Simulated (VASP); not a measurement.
# SmO (P-6m2) in VASP: single point with PBE+U

Aim: the single point of SmO with PBE+U.

Program: VASP 6.6.1. These are calculated values, not measurements. Logs are shortened: lines on timing, memory, paths and dates and some standing lists are left out, and cuts for length are marked.

## 1. The cell of the first run

The structure is hexagonal, space group P-6m2 (No. 187). Conventional cell: a = 3.422 Å, b = 3.422 Å, c = 3.340 Å, α = 90.00°, β = 90.00°, γ = 120.00°. Within 3.5 Å of Sm (site symmetry -6m2) lie 6 O at 2.59 Å and 8 Sm at 3.34 to 3.42 Å. Within 3.5 Å of O (site symmetry -6m2) lie 6 Sm at 2.59 Å and 8 O at 3.34 to 3.42 Å.

## 2. Single point, PBE+U, collinear spin

INCAR reads:

```
PREC     = Accurate       # precision mode
ENCUT    = 600            # plane-wave cutoff, eV
EDIFF    = 1E-6           # SCF threshold, eV
ISMEAR   = 0              # smearing method
SIGMA    = 0.05           # smearing width, eV
LREAL    = F              # projectors in reciprocal space
LASPH    = T              # aspherical terms in the spheres
NELM     = 200            # most SCF steps
ALGO     = Normal         # electronic algorithm
ISIF     = 2              # what is computed and relaxed
LWAVE    = F              # write WAVECAR
LCHARG   = T              # write CHGCAR
ISPIN    = 2              # spin polarisation
MAGMOM   = 6.11 -0.05     # initial moments
LORBIT   = 11             # projections on sites
LMAXMIX  = 6              # l up to which the mixer works
LDAU     = T              # DFT+U
LDAUTYPE = 1            
LDAUL    = 3 -1           # shell
LDAUU    = 2 0            # U, eV
LDAUJ    = 0.7 0        
LDAUPRINT= 1            
GGA      = PE             # functional
LELF     = T              # ELF
LVHAR    = T            
NBANDS   = 22             # bands
GGA_COMPAT= F
```

KPOINTS reads:

```
Automatic mesh
0
Gamma
  6 6 6
```

POSCAR reads:

```
SmO
1.0
    3.4222326400      0.0000000000      0.0000000000
   -1.7111163200      2.9637404100      0.0000000000
    0.0000000000      0.0000000000      3.3399295100
Sm O
1 1
Direct
    0.0000000000      0.0000000000      0.0000000000
    0.6666666667      0.3333333333      0.5000000000
```

Potentials or basis: VASP PAW PBE potentials, release 64 (Sm, O).

Started as:

```
> cat potpaw_PBE.64/Sm/POTCAR potpaw_PBE.64/O/POTCAR > POTCAR
> mpirun -np 1 vasp_std > vasp.out
```

OUTCAR:

```text
PREC = Accurate
   ENCUT = 600
   EDIFF = 1E-6
   ISMEAR = 0
   LREAL = F
   LASPH = T
   NELM = 200
   ISIF = 2
   ISPIN = 2
   LORBIT = 11
   GGA = PE

 ion  position               nearest neighbor table
   1  0.000  0.000  0.000-   2 2.59   2 2.59   2 2.59   2 2.59   2 2.59   2 2.59
   2  0.667  0.333  0.500-   1 2.59   1 2.59   1 2.59   1 2.59   1 2.59   1 2.59

  LATTYP: Found a hexagonal cell.
 ALAT       =     3.4222326400
 C/A-ratio  =     0.9759504573

  Lattice vectors:

 A1 = (   3.4222326400,   0.0000000000,   0.0000000000)
 A2 = (  -1.7111163200,   2.9637404100,   0.0000000000)
 A3 = (   0.0000000000,   0.0000000000,   3.3399295100)

Analysis of symmetry for initial positions (statically):
=====================================================================
 Subroutine PRICEL returns:
 Original cell was already a primitive cell.

 Routine SETGRP: Setting up the symmetry group for a
 hexagonal supercell.

 Subroutine GETGRP returns: Found 12 space group operations
 (whereof 12 operations were pure point group operations)
 out of a pool of 24 trial point group operations.

The static configuration has the point symmetry D_3h.

Analysis of symmetry for dynamics (positions and initial velocities):
=====================================================================
 Subroutine PRICEL returns:
 Original cell was already a primitive cell.

 Routine SETGRP: Setting up the symmetry group for a
 hexagonal supercell.

 Subroutine GETGRP returns: Found 12 space group operations
 (whereof 12 operations were pure point group operations)
 out of a pool of 24 trial point group operations.

The dynamic configuration has the point symmetry D_3h.

Analysis of structural, dynamic, and magnetic symmetry:
=====================================================================
 Subroutine PRICEL returns:
 Original cell was already a primitive cell.

 Routine SETGRP: Setting up the symmetry group for a
 hexagonal supercell.

 Subroutine GETGRP returns: Found 12 space group operations
 (whereof 12 operations were pure point group operations)
 out of a pool of 24 trial point group operations.

The overall configuration has the point symmetry D_3h.

 Subroutine INISYM returns: Found 12 space group operations
 (whereof 12 operations are pure point group operations),
 and found     1 'primitive' translations

----------------------------------------------------------------------------------------

                                     Primitive cell

  volume of cell :      33.8756

  direct lattice vectors                    reciprocal lattice vectors
     3.422232640  0.000000000  0.000000000     0.292206903  0.168705734  0.000000000
    -1.711116320  2.963740410  0.000000000     0.000000000  0.337411467  0.000000000
     0.000000000  0.000000000  3.339929510     0.000000000  0.000000000  0.299407517

  length of vectors
     3.422232640  3.422232645  3.339929510     0.337411468  0.337411467  0.299407517
[... 114 lines left out ...]
   LEPSILON=     F    determine dielectric tensor
   LRPA    =     F    only Hartree local field effects (RPA)
 spin polarized calculation
 Gauss-broadening in eV      SIGMA  =   0.05
  energy-cutoff  :      600.00
  volume of cell :       33.88
 maximum number of plane-waves:      1152
 NGX is ok and might be reduce to    28
   NGX = 13   NGY = 13   NGZ = 13

atom =   1  type =  1  l = 3

 onsite density matrix

spin component  1

  0.8667  0.0000  0.0000  0.0000 -0.0000  0.0000  0.0000
  0.0000  0.6927 -0.0000  0.0000 -0.0000 -0.0000  0.0000
  0.0000 -0.0000  0.7915  0.0000  0.0000 -0.0000 -0.0000
  0.0000  0.0000  0.0000  0.8989 -0.0000  0.0000 -0.0000
 -0.0000 -0.0000  0.0000 -0.0000  0.7915 -0.0000  0.0000
  0.0000 -0.0000 -0.0000  0.0000 -0.0000  0.6927  0.0000
  0.0000  0.0000 -0.0000 -0.0000  0.0000  0.0000  0.8478

spin component  2

  0.0023  0.0000  0.0000  0.0000  0.0000 -0.0000  0.0000
  0.0000  0.0060  0.0000  0.0000 -0.0000  0.0000 -0.0000
  0.0000  0.0000  0.0038  0.0000 -0.0000 -0.0000 -0.0000
  0.0000  0.0000  0.0000  0.0026  0.0000  0.0000 -0.0000
  0.0000 -0.0000 -0.0000  0.0000  0.0038 -0.0000  0.0000
 -0.0000  0.0000 -0.0000  0.0000 -0.0000  0.0060  0.0000
  0.0000 -0.0000 -0.0000 -0.0000  0.0000  0.0000  0.0016

 occupancies and eigenvectors

  o =  0.0016  v =  0.0000  0.0000  0.0000  0.0000  0.0000  0.0000  0.0000  0.0000 -0.0000 -0.0000  0.0000  0.0000 -0.0000 -1.0000      0.0000  0.0000  0.0000  0.0000  0.0000  0.0000  0.0000  0.0000  0.0000  0.0000  0.0000  0.0000  0.0000  0.0000
  o =  0.0023  v =  0.0000  0.0000  0.0000  0.0000  0.0000  0.0000  0.0000  1.0000 -0.0000 -0.0000  0.0000 -0.0000  0.0000  0.0000      0.0000  0.0000  0.0000  0.0000  0.0000  0.0000  0.0000  0.0000  0.0000  0.0000  0.0000  0.0000  0.0000  0.0000
  o =  0.0026  v =  0.0000  0.0000  0.0000  0.0000  0.0000  0.0000  0.0000 -0.0000 -0.0000 -0.0000  1.0000 -0.0000 -0.0000  0.0000      0.0000  0.0000  0.0000  0.0000  0.0000  0.0000  0.0000  0.0000  0.0000  0.0000  0.0000  0.0000  0.0000  0.0000
  o =  0.0038  v =  0.0000  0.0000  0.0000  0.0000  0.0000  0.0000  0.0000 -0.0000 -0.0000 -0.0000 -0.0000 -1.0000 -0.0000 -0.0000      0.0000  0.0000  0.0000  0.0000  0.0000  0.0000  0.0000  0.0000  0.0000  0.0000  0.0000  0.0000  0.0000  0.0000
  o =  0.0038  v =  0.0000  0.0000  0.0000  0.0000  0.0000  0.0000  0.0000 -0.0000  0.0000 -1.0000 -0.0000  0.0000 -0.0000  0.0000      0.0000  0.0000  0.0000  0.0000  0.0000  0.0000  0.0000  0.0000  0.0000  0.0000  0.0000  0.0000  0.0000  0.0000
  o =  0.0060  v =  0.0000  0.0000  0.0000  0.0000  0.0000  0.0000  0.0000  0.0000 -0.0008  0.0000 -0.0000  0.0000 -1.0000 -0.0000      0.0000  0.0000  0.0000  0.0000  0.0000  0.0000  0.0000  0.0000  0.0000  0.0000  0.0000  0.0000  0.0000  0.0000
  o =  0.0060  v =  0.0000  0.0000  0.0000  0.0000  0.0000  0.0000  0.0000  0.0000  1.0000  0.0000 -0.0000 -0.0000 -0.0008 -0.0000      0.0000  0.0000  0.0000  0.0000  0.0000  0.0000  0.0000  0.0000  0.0000  0.0000  0.0000  0.0000  0.0000  0.0000
  o =  0.6927  v =  0.0000  0.0278 -0.0000  0.0000  0.0000 -0.9996  0.0000  0.0000  0.0000  0.0000  0.0000  0.0000  0.0000  0.0000      0.0000  0.0000  0.0000  0.0000  0.0000  0.0000  0.0000  0.0000  0.0000  0.0000  0.0000  0.0000  0.0000  0.0000
  o =  0.6927  v = -0.0000  0.9996 -0.0000 -0.0000  0.0000  0.0278 -0.0000  0.0000  0.0000  0.0000  0.0000  0.0000  0.0000  0.0000      0.0000  0.0000  0.0000  0.0000  0.0000  0.0000  0.0000  0.0000  0.0000  0.0000  0.0000  0.0000  0.0000  0.0000
  o =  0.7915  v = -0.0000  0.0000  0.0000  0.0000 -1.0000 -0.0000  0.0000  0.0000  0.0000  0.0000  0.0000  0.0000  0.0000  0.0000      0.0000  0.0000  0.0000  0.0000  0.0000  0.0000  0.0000  0.0000  0.0000  0.0000  0.0000  0.0000  0.0000  0.0000
  o =  0.7915  v = -0.0000  0.0000  1.0000 -0.0000  0.0000 -0.0000  0.0000  0.0000  0.0000  0.0000  0.0000  0.0000  0.0000  0.0000      0.0000  0.0000  0.0000  0.0000  0.0000  0.0000  0.0000  0.0000  0.0000  0.0000  0.0000  0.0000  0.0000  0.0000
  o =  0.8478  v =  0.0000 -0.0000  0.0000  0.0000 -0.0000 -0.0000 -1.0000  0.0000  0.0000  0.0000  0.0000  0.0000  0.0000  0.0000      0.0000  0.0000  0.0000  0.0000  0.0000  0.0000  0.0000  0.0000  0.0000  0.0000  0.0000  0.0000  0.0000  0.0000
  o =  0.8667  v =  1.0000  0.0000  0.0000  0.0000 -0.0000  0.0000  0.0000  0.0000  0.0000  0.0000  0.0000  0.0000  0.0000  0.0000      0.0000  0.0000  0.0000  0.0000  0.0000  0.0000  0.0000  0.0000  0.0000  0.0000  0.0000  0.0000  0.0000  0.0000
  o =  0.8989  v =  0.0000 -0.0000 -0.0000 -1.0000 -0.0000 -0.0000 -0.0000  0.0000  0.0000  0.0000  0.0000  0.0000  0.0000  0.0000      0.0000  0.0000  0.0000  0.0000  0.0000  0.0000  0.0000  0.0000  0.0000  0.0000  0.0000  0.0000  0.0000  0.0000

 number of electron      22.0000002 magnetization       5.9999881

 Free energy of the ion-electron system (eV)
  ---------------------------------------------------
  ext. energy  EPLUGINS =         0.00000000
  ---------------------------------------------------
  free energy    TOTEN  =       -18.67134232 eV

  energy without entropy =      -18.65689750  energy(sigma->0) =      -18.66411991

 E-fermi :   4.5688     XC(G=0): -10.9158

 val. band max:        4.5685161614   @ k =   0.0000   0.0000   0.5000
 cond. band min:       4.5709784329   @ k =   0.1667   0.1667   0.1667
 fundamental gap:      0.0024622715
 Fermi energy:         4.5687970192

 spin component 1

 k-point     1 :       0.0000    0.0000    0.0000
  band No.  band energies     occupation
      1     -35.3450      1.00000
      2     -14.4935      1.00000
      3     -14.4481      1.00000
      4     -14.4481      1.00000
      5     -13.7494      1.00000
      6       0.9303      1.00000
[... 1193 lines left out ...]
     21      15.7704      0.00000
     22      16.4963      0.00000

 [... further k-points ...]

------------------------ aborting loop because EDIFF is reached ----------------------------------------

  FORCE on cell =-STRESS in cart. coord.  units (eV):
  Direction    XX          YY          ZZ          XY          YZ          ZX
  --------------------------------------------------------------------------------------
  -------------------------------------------------------------------------------------
  Total       -0.0504214     -0.0504214     -2.6317978      0.0000000      0.0000000      0.0000000
  in kB       -2.3847281     -2.3847281   -124.4732747      0.0000000      0.0000000      0.0000000
  external PRESSURE =     -43.0809103 kB  Pullay stress =       0.0000000 kB

 VOLUME and BASIS-vectors are now :
 -----------------------------------------------------------------------------
  energy-cutoff  :      600.00
  volume of cell :       33.88
      direct lattice vectors                 reciprocal lattice vectors
     3.422232640  0.000000000  0.000000000     0.292206903  0.168705734  0.000000000
    -1.711116320  2.963740410  0.000000000     0.000000000  0.337411467  0.000000000
     0.000000000  0.000000000  3.339929510     0.000000000  0.000000000  0.299407517

 POSITION                                       TOTAL-FORCE (eV/Angst)
 -----------------------------------------------------------------------------------
      0.00000      0.00000      0.00000         0.000000     -0.000000      0.000000
      1.71112      0.98791      1.66996        -0.000000      0.000000      0.000000
 -----------------------------------------------------------------------------------
    total drift:                               -0.000000      0.000000      0.000000

  FREE ENERGIE OF THE ION-ELECTRON SYSTEM (eV)
  ---------------------------------------------------
  free  energy   TOTEN  =       -18.6713423182 eV

  energy  without entropy=      -18.6568975023  energy(sigma->0) =      -18.66411991

 total charge

# of ion       s       p       d       f       tot
--------------------------------------------------
    1        2.032   5.680   0.410   5.599  13.721
    2        1.552   3.391   0.000   0.000   4.943
--------------------------------------------------
tot          3.584   9.071   0.410   5.599  18.664

 magnetization (x)

# of ion       s       p       d       f       tot
--------------------------------------------------
    1       -0.011  -0.087   0.158   5.549   5.609
    2       -0.003  -0.092   0.000   0.000  -0.095
--------------------------------------------------
tot         -0.013  -0.180   0.158   5.549   5.514
```

Run time: 10 min. Hardware: 1 thread of Intel Xeon 8481C, shared host; peak memory 0.22 GiB.

Results:

- Free energy: -18.6713 eV
- Pressure: -4.3 GPa
- Band gap on the k mesh: zero (filled and empty bands overlap)
- Net moment: 6.00 μB per cell
- Site moments: Sm +5.61; O -0.10 μB
- Valence electrons inside the program's atomic spheres: Sm 13.72; O 4.94

Stress tensor (GPa, compression positive):
```
 -0.24   0.00   0.00
  0.00  -0.24   0.00
  0.00   0.00 -12.45
```

Eigenvalues of the final occupation matrices:
```csv
site,spin,trace,eigenvalues
site 1 f,1,5.58,0.69 0.69 0.79 0.79 0.85 0.87 0.90
site 1 f,2,0.03,0.00 0.00 0.00 0.00 0.00 0.01 0.01
```

Caveat: the magnetic or orbital state may not be the lowest; the stress differs along the axes, from -12 to -0 GPa; spin-orbit coupling is left out, which moves the levels of the heavy elements.
